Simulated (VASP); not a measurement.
Computed with LDA (Ceperley-Alder, Perdew-Zunger), VASP's LDA PAW potentials (set 64) (plane waves; VASP).

Input for VASP

### INCAR
```
SYSTEM = PtTe2
PREC = Accurate; ENCUT = 500; LREAL = .FALSE.
LASPH = .TRUE.
EDIFF = 1E-6; NELM = 100; ALGO = Normal
LMAXMIX = 6
ISMEAR = 1; SIGMA = 0.1
IBRION = 2; NSW = 40; ISIF = 3
EDIFFG = -0.02; PSTRESS = 50
LWAVE = .FALSE.; LCHARG = .FALSE.
```

**POSCAR**
```
PtTe2
1
    1.9896445440    -3.4461649519    -0.0000000000
    1.9896445440     3.4461649519    -0.0000000000
    0.0000000000    -0.0000000000     4.9212817025
Te Pt
2 1
Direct
  0.3333330000   0.6666670000   0.2708671138
  0.6666670000   0.3333330000   0.7291328862
  1.0000000000   1.0000000000   1.0000000000
```

File KPOINTS:
```
Automatic mesh
0
Gamma
9 9 6
0 0 0
```

POTCAR, in this order: Te Pt (LDA.64 set). Program: vasp_std.

Unless said otherwise, spin-orbit coupling is left out, though it shifts the bands of the heavy elements here.

Question: Predict the energy per atom (σ→0, without the pressure-volume term) and band gap (on the k-mesh).

Answer: 
The energy per atom (σ→0) is -525.4 kJ/mol of atoms and the band gap (on the k-mesh) is none (metal, semimetal or under 0.01 eV).

**OSZICAR**
```
...
DAV:   7    -0.163728608926E+02    0.99311E-01   -0.59851E-01  1909   0.796E+00    0.400E+00
DAV:   8    -0.163369466190E+02    0.35914E-01   -0.84021E-02  2014   0.271E+00    0.954E-01
DAV:   9    -0.163355943286E+02    0.13523E-02   -0.85751E-03  2133   0.786E-01    0.457E-01
DAV:  10    -0.163355181921E+02    0.76137E-04   -0.11223E-03  2196   0.264E-01    0.783E-02
DAV:  11    -0.163354889343E+02    0.29258E-04   -0.18510E-04  2028   0.118E-01    0.294E-02
DAV:  12    -0.163354898415E+02   -0.90723E-06   -0.11664E-05  2182   0.269E-02    0.316E-02
DAV:  13    -0.163354891886E+02    0.65286E-06   -0.12044E-06  1203   0.765E-03
   1 F= -.14229388E+02 E0= -.14229473E+02  d E =-.142294E+02
```

F and E0 in the last line of OSZICAR include the pressure-volume term, which the energy per atom above leaves out.

The compound is PtTe2 in the 1T layered structure. It was relaxed first under an external pressure of 5 GPa.
